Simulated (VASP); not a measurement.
These are optB88-vdW, VASP's PBE PAW potentials (set 64) (plane waves; VASP) values and carry that method's errors.

A VASP calculation is set up with these files.

File KPOINTS:
```
Regular mesh
0
gamma
  8 8 8
```

INCAR:
```
AGGAC = 0.0
ALGO = Normal
EDIFF = 1E-7
ENCUT = 520
GGA = BO
ISIF = 2
ISMEAR = -5
LASPH = .True.
LCHARG = .True.
LMAXMIX = 4
LORBIT = 11
LREAL = .False.
LUSE_VDW = .True.
LWAVE = .False.
NEDOS = 601
NELM = 100
PARAM1 = 0.1833333333
PARAM2 = 0.22
PREC = Accurate
SYSTEM = PbSe
```

### POSCAR
```
PbSe
1
    0.0000000000     3.0998556380     3.0998556380
    3.0998556380     0.0000000000     3.0998556380
    3.0998556380     3.0998556380     0.0000000000
Pb Se
1 1
Direct
  0.0000000000   0.0000000000   0.0000000000
  0.5000000000   0.5000000000   0.5000000000
```

POTCAR, in this order: Pb_d Se (PBE.64 set). Program: vasp_std.

The run wrote:

OUTCAR:
```
 ion  position               nearest neighbor table
   1  0.000  0.000  0.000-   2 3.10   2 3.10   2 3.10   2 3.10   2 3.10   2 3.10
   2  0.500  0.500  0.500-   1 3.10   1 3.10   1 3.10   1 3.10   1 3.10   1 3.10
  LATTYP: Found a face centered cubic cell.
 ALAT       =     6.1997112760
 Subroutine PRICEL returns:
 Original cell was already a primitive cell.
 Subroutine GETGRP returns: Found 48 space group operations
The static configuration has the point symmetry O_h .
The dynamic configuration has the point symmetry O_h .
 Subroutine INISYM returns: Found 48 space group operations
 Subroutine IBZKPT returns following result:
 Found     29 irreducible k-points:

 Following reciprocal coordinates:
            Coordinates               Weight
  0.000000  0.000000  0.000000      1.000000
  0.125000  0.000000  0.000000      8.000000
  0.250000  0.000000  0.000000      8.000000
  0.375000  0.000000  0.000000      8.000000
  0.500000  0.000000  0.000000      4.000000
  0.125000  0.125000  0.000000      6.000000
  0.250000  0.125000  0.000000     24.000000
  0.375000  0.125000  0.000000     24.000000
  0.500000  0.125000  0.000000     24.000000
 -0.375000  0.125000  0.000000     24.000000
 -0.250000  0.125000  0.000000     24.000000
 -0.125000  0.125000  0.000000     12.000000
  0.250000  0.250000  0.000000      6.000000
  0.375000  0.250000  0.000000     24.000000
  0.500000  0.250000  0.000000     24.000000
 -0.375000  0.250000  0.000000     24.000000
 -0.250000  0.250000  0.000000     12.000000
  0.375000  0.375000  0.000000      6.000000
  0.500000  0.375000  0.000000     24.000000
 -0.375000  0.375000  0.000000     12.000000
  0.500000  0.500000  0.000000      3.000000
  0.375000  0.250000  0.125000     24.000000
  0.500000  0.250000  0.125000     48.000000
 -0.375000  0.250000  0.125000     24.000000
  0.500000  0.375000  0.125000     24.000000
 -0.375000  0.375000  0.125000     48.000000
 -0.250000  0.375000  0.125000     24.000000
 -0.375000  0.500000  0.125000     12.000000
 -0.250000  0.500000  0.250000      6.000000
   k-points           NKPTS =     29   k-points in BZ     NKDIM =     29   number of bands    NBANDS=     14
   number of dos      NEDOS =    601   number of ions     NIONS =      2
   total plane-waves  NPLWV =  46656
   dimension x,y,z NGX =    36 NGY =   36 NGZ =   36
   dimension x,y,z NGXF=    72 NGYF=   72 NGZF=   72
   ions per type =               1   1
   PREC   = accura    normal or accurate (medium, high low for compatibility)
   ISTART =      0    job   : 0-new  1-cont  2-samecut
   ICHARG =      2    charge: 1-file 2-atom 10-const
   ISPIN  =      1    spin polarized calculation?
   LNONCOLLINEAR =      F non collinear calculations
   LSORBIT =      F    spin-orbit coupling
   INIWAV =      1    electr: 0-lowe 1-rand  2-diag
   ENCUT  =  520.0 eV  38.22 Ry    6.18 a.u.   8.15  8.15  8.15*2*pi/ulx,y,z
   NELM   =    100;   NELMIN=  2; NELMDL= -5     # of ELM steps
   EDIFF  = 0.1E-06   stopping-criterion for ELM
   LREAL  =      F    real-space projection
   NLSPLINE    = F    spline interpolate recip. space projectors
   LMAXMIX     =    4 max onsite mixed and CHGCAR
   VOSKOWN=      0    Vosko Wilk Nusair interpolation
   EDIFFG = 0.1E-05   stopping-criterion for IOM
   NSW    =      0    number of steps for IOM
   NBLOCK =      1;   KBLOCK =      1    inner block; outer block
   IBRION =     -1    ionic relax: 0-MD 1-quasi-New 2-CG
   NFREE  =      0    steps in history (QN), initial steepest desc. (CG)
   ISIF   =      2    stress and relaxation
   ISYM   =      2    0-nonsym 1-usesym 2-fastsym
   TEIN   =    0.0    initial temperature
   TEBEG  =    0.0;   TEEND  =   0.0 temperature during run
   SMASS  =  -3.00    Nose mass-parameter (am)
...
```

OSZICAR:
```
       N       E                     dE             d eps       ncg     rms          rms(c)
DAV:   1     0.162109970525E+03    0.16211E+03   -0.95530E+03   818   0.142E+03
DAV:   2     0.874114405291E+01   -0.15337E+03   -0.15061E+03   860   0.349E+02
DAV:   3    -0.346726135684E+01   -0.12208E+02   -0.12129E+02  1052   0.103E+02
DAV:   4    -0.376206622506E+01   -0.29480E+00   -0.29468E+00   872   0.194E+01
DAV:   5    -0.377267109807E+01   -0.10605E-01   -0.10605E-01  1100   0.363E+00    0.269E+00
DAV:   6    -0.340388233079E+01    0.36879E+00   -0.10582E+00  1166   0.731E+00    0.134E+00
DAV:   7    -0.340179684904E+01    0.20855E-02   -0.13752E-01   878   0.196E+00    0.802E-01
DAV:   8    -0.340571600602E+01   -0.39192E-02   -0.15693E-02   878   0.169E+00    0.202E-01
DAV:   9    -0.340498944697E+01    0.72656E-03   -0.30512E-03  1234   0.634E-01    0.653E-02
DAV:  10    -0.340507375847E+01   -0.84311E-04   -0.27185E-04   848   0.165E-01    0.194E-02
DAV:  11    -0.340508162347E+01   -0.78650E-05   -0.57326E-05  1040   0.924E-02    0.658E-03
DAV:  12    -0.340508143238E+01    0.19109E-06   -0.36796E-06  1040   0.145E-02    0.170E-03
DAV:  13    -0.340508132712E+01    0.10526E-06   -0.28561E-07   866   0.386E-03    0.157E-03
DAV:  14    -0.340508137871E+01   -0.51590E-07   -0.11115E-08   550   0.136E-03
   1 F= -.34050814E+01 E0= -.34050814E+01  d E =0.000000E+00
```

OUTCAR:
```
------------------------ aborting loop because EDIFF is reached ----------------------------------------
  FORCE on cell =-STRESS in cart. coord.  units (eV):
  Direction    XX          YY          ZZ          XY          YZ          ZX
  --------------------------------------------------------------------------------------
  Total        0.0103678      0.0103678      0.0103678     -0.0000000      0.0000000      0.0000000
  in kB        0.2788310      0.2788310      0.2788310     -0.0000000      0.0000000      0.0000000
  external PRESSURE =       0.2788310 kB  Pullay stress =       0.0000000 kB
  volume of cell :       59.57
      direct lattice vectors                 reciprocal lattice vectors
     0.000000000  3.099855638  3.099855638    -0.161297834  0.161297834  0.161297834
     3.099855638  0.000000000  3.099855638     0.161297834 -0.161297834  0.161297834
     3.099855638  3.099855638  0.000000000     0.161297834  0.161297834 -0.161297834
  FREE ENERGIE OF THE ION-ELECTRON SYSTEM (eV)
  ---------------------------------------------------
  free  energy   TOTEN  =        -3.4050813787 eV

  energy  without entropy=       -3.4050813787  energy(sigma->0) =       -3.40508138

 total charge

# of ion       s       p       d       tot
------------------------------------------
    1        1.469   0.524   9.835  11.828
    2        1.473   2.330   0.015   3.817
--------------------------------------------------
tot          2.942   2.854   9.850  15.646
```
(Selected blocks of OUTCAR.)

The compound is PbSe in the rock salt structure. It was relaxed first.
